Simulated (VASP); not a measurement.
These are PBEsol GGA, VASP's PBE PAW potentials (set 64) (plane waves; VASP) values and carry that method's errors.

The input files of a VASP run:

### KPOINTS
```
Regular mesh
0
G
  7 7 4
```

**INCAR**
```
SYSTEM = CdS
PREC = Accurate
ENCUT = 500
EDIFF = 1E-6
NELM = 100
ALGO = Normal
LREAL = .FALSE.
LASPH = .TRUE.
ISMEAR = 0
SIGMA = 0.05
GGA = PS
LMAXMIX = 4
LWAVE = .FALSE.
LCHARG = .FALSE.
IBRION = 2
ISIF = 3
NSW = 40
EDIFFG = -0.02
PSTRESS = 100
```

File POSCAR:
```
CdS
1
    3.9633769088     0.0000000000     0.0000000000
   -1.9816884544     3.4323855912     0.0000000000
   -0.0000000000     0.0000000000     6.4675263140
Cd S
2 2
Direct
  0.3333330000   0.6666670000   0.9997660738
  0.6666670000   0.3333330000   0.4997660738
  0.3333330000   0.6666670000   0.3752339262
  0.6666670000   0.3333330000   0.8752339262
```

POTCAR, in this order: Cd S (PBE.64 set). Program: vasp_std.

Question: Predict the energy per atom (σ→0), without the pV term.

Answer: 
| Property | Result |
|---|---|
| energy per atom (σ→0) | -3.328 eV/atom |

### OSZICAR
```
...
DAV:   8    -0.133137051350E+02    0.21497E-01   -0.22006E-01  1318   0.536E+00    0.743E-01
DAV:   9    -0.133128666707E+02    0.83846E-03   -0.25108E-02  1212   0.232E+00    0.204E-01
DAV:  10    -0.133126991359E+02    0.16753E-03   -0.13681E-03  1284   0.501E-01    0.660E-02
DAV:  11    -0.133127565959E+02   -0.57460E-04   -0.23406E-04  1146   0.119E-01    0.340E-02
DAV:  12    -0.133127679675E+02   -0.11372E-04   -0.26085E-05  1236   0.463E-02    0.168E-02
DAV:  13    -0.133127703417E+02   -0.23743E-05   -0.57610E-06   998   0.288E-02    0.625E-03
DAV:  14    -0.133127706045E+02   -0.26279E-06   -0.74039E-07   864   0.738E-03
   1 F= -.78212949E+01 E0= -.78212949E+01  d E =-.782129E+01
```

The structure was generated: CdS was put into the wurtzite type (P6_3mc), its known phase at ambient pressure; at 10 GPa the stable phase is rock salt. It was relaxed first under an external pressure of 10 GPa. F and E0 in the last line of OSZICAR include the pV term of this pressure.
